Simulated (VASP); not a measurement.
All values below come from vdW-DF2, VASP's PBE PAW potentials (set 64) (plane waves; VASP).

The input files of a VASP run:

### INCAR
```
! general
SYSTEM   = PbI2
PREC     = Accurate
ENCUT    = 520   ! plane-wave cut-off (eV)
LREAL    = .False.
LASPH    = .True.   ! aspherical one-centre terms
ICHARG   = 11   ! fixed density

! electronic loop
EDIFF    = 1E-7   ! SCF stop (eV)
NELM     = 100   ! most electronic steps
ALGO     = Normal   ! blocked Davidson
LMAXMIX  = 4

! smearing
ISMEAR   = 0   ! Gaussian
SIGMA    = 0.05

! functional
GGA      = ML
LUSE_VDW = .True.
AGGAC    = 0.0
ZAB_VDW  = -1.8867

! output
LWAVE    = .False.
LCHARG   = .False.
LORBIT   = 11   ! lm-projected
```

**POSCAR**
```
PbI2
1
    2.3924705614    -4.1438807503     0.0000000000
    2.3924705614     4.1438807503     0.0000000000
    0.0000000000     0.0000000000     7.1635913610
Pb I
1 2
Direct
  0.0000000000   0.0000000000   0.0000000000
  0.3333330000   0.6666670000   0.2681670628
  0.6666670000   0.3333330000   0.7318329372
```

### KPOINTS
```
k-points along high-symmetry lines
10
Line-mode
Reciprocal
  0.000000   0.000000   0.000000 ! GAMMA
  0.500000  -0.000000   0.000000 ! M

  0.500000  -0.000000   0.000000 ! M
  0.333333   0.333333   0.000000 ! K

  0.333333   0.333333   0.000000 ! K
  0.000000   0.000000   0.000000 ! GAMMA

  0.000000   0.000000   0.000000 ! GAMMA
  0.000000   0.000000   0.500000 ! A

  0.000000   0.000000   0.500000 ! A
  0.500000  -0.000000   0.500000 ! L

  0.500000  -0.000000   0.500000 ! L
  0.333333   0.333333   0.500000 ! H

  0.333333   0.333333   0.500000 ! H
  0.000000   0.000000   0.500000 ! A

  0.500000  -0.000000   0.500000 ! L
  0.500000  -0.000000   0.000000 ! M

  0.333333   0.333333   0.500000 ! H
  0.333333   0.333333   0.000000 ! K
```

POTCAR, in this order: Pb_d I (PBE.64 set). Program: vasp_std. Read from the step before: CHGCAR.

The run wrote:

File OUTCAR:
```
 ion  position               nearest neighbor table
   1  0.000  0.000  0.000-   2 3.36   3 3.36   3 3.36   2 3.36   3 3.36   2 3.36
   2  0.333  0.667  0.268-   1 3.36   1 3.36   1 3.36
   3  0.667  0.333  0.732-   1 3.36   1 3.36   1 3.36
  LATTYP: Found a hexagonal cell.
 ALAT       =     4.7849412807
 C/A-ratio  =     1.4971116552
 Subroutine PRICEL returns:
 Original cell was already a primitive cell.
 Subroutine GETGRP returns: Found 12 space group operations
The static configuration has the point symmetry D_3d.
The dynamic configuration has the point symmetry D_3d.
 Subroutine INISYM returns: Found 12 space group operations
   k-points           NKPTS =     90   k-points in BZ     NKDIM =     90   number of bands    NBANDS=     18
   number of dos      NEDOS =    301   number of ions     NIONS =      3
   total plane-waves  NPLWV =  69984
   dimension x,y,z NGX =    36 NGY =   36 NGZ =   54
   dimension x,y,z NGXF=    72 NGYF=   72 NGZF=  108
   ions per type =               1   2
   PREC   = accura    normal or accurate (medium, high low for compatibility)
   ISTART =      0    job   : 0-new  1-cont  2-samecut
   ICHARG =     11    charge: 1-file 2-atom 10-const
   ISPIN  =      1    spin polarized calculation?
   LNONCOLLINEAR =      F non collinear calculations
   LSORBIT =      F    spin-orbit coupling
...
```

OSZICAR:
```
       N       E                     dE             d eps       ncg     rms          rms(c)
DAV:   1     0.236213231705E+03    0.23621E+03   -0.11758E+04  3248   0.134E+03
DAV:   2     0.193826815220E+02   -0.21683E+03   -0.21219E+03  3934   0.317E+02
DAV:   3    -0.404675381622E+00   -0.19787E+02   -0.19352E+02  4060   0.104E+02
DAV:   4    -0.112561133370E+01   -0.72094E+00   -0.71969E+00  4064   0.255E+01
DAV:   5    -0.114547604634E+01   -0.19865E-01   -0.19863E-01  4152   0.359E+00
DAV:   6    -0.114599941078E+01   -0.52336E-03   -0.52336E-03  4296   0.557E-01
DAV:   7    -0.114600791669E+01   -0.85059E-05   -0.85059E-05  4128   0.714E-02
DAV:   8    -0.114600818579E+01   -0.26909E-06   -0.26908E-06  4302   0.995E-03
DAV:   9    -0.114600818899E+01   -0.32064E-08   -0.32218E-08  2510   0.111E-03
   1 F= -.11460082E+01 E0= -.11460082E+01  d E =-.496409E-12
```

### OUTCAR
```
 val. band max:        1.4150590742   @ k =   0.0000   0.0000   0.5000

 cond. band min:       3.4899787818   @ k =   0.0000   0.0000   0.5000



 k-point     1 :       0.0000    0.0000    0.0000
  band No.  band energies     occupation
      1     -14.7407      2.00000
      2     -14.7407      2.00000
      3     -14.7257      2.00000
      4     -14.7239      2.00000
      5     -14.7239      2.00000
      6     -10.1725      2.00000
      7      -9.6377      2.00000
      8      -5.5032      2.00000
      9       0.3593      2.00000
     10       0.7186      2.00000
     11       0.7186      2.00000
     12       0.7688      2.00000
     13       0.7688      2.00000
     14       1.0240      2.00000
     15       3.7887      0.00000
     16       4.5475      0.00000
     17       4.5475      0.00000
     18       7.4120      0.00000

 k-point     2 :       0.0556    0.0000    0.0000
  band No.  band energies     occupation
      1     -14.7412      2.00000
      2     -14.7405      2.00000
      3     -14.7255      2.00000
      4     -14.7240      2.00000
      5     -14.7238      2.00000
      6     -10.1623      2.00000
      7      -9.6341      2.00000
      8      -5.5106      2.00000
      9       0.1990      2.00000
     10       0.6203      2.00000
     11       0.6381      2.00000
     12       0.8431      2.00000
     13       0.8898      2.00000
     14       1.0705      2.00000
     15       3.8499      0.00000
     16       4.4836      0.00000
     17       4.5643      0.00000
     18       7.5370      0.00000

 k-point     3 :       0.1111    0.0000    0.0000
  band No.  band energies     occupation
      1     -14.7427      2.00000
      2     -14.7399      2.00000
      3     -14.7251      2.00000
      4     -14.7242      2.00000
      5     -14.7236      2.00000
      6     -10.1325      2.00000
      7      -9.6239      2.00000
      8      -5.5331      2.00000
      9      -0.0608      2.00000
     10       0.4474      2.00000
...
```

The density is held fixed in this step, so its total energy and stress have no physical meaning. Unless said otherwise, spin-orbit coupling is left out, though it shifts the bands of the heavy elements here.

The compound is PbI2 in the 1T layered structure. It was relaxed first, which changed the volume by +13 %.
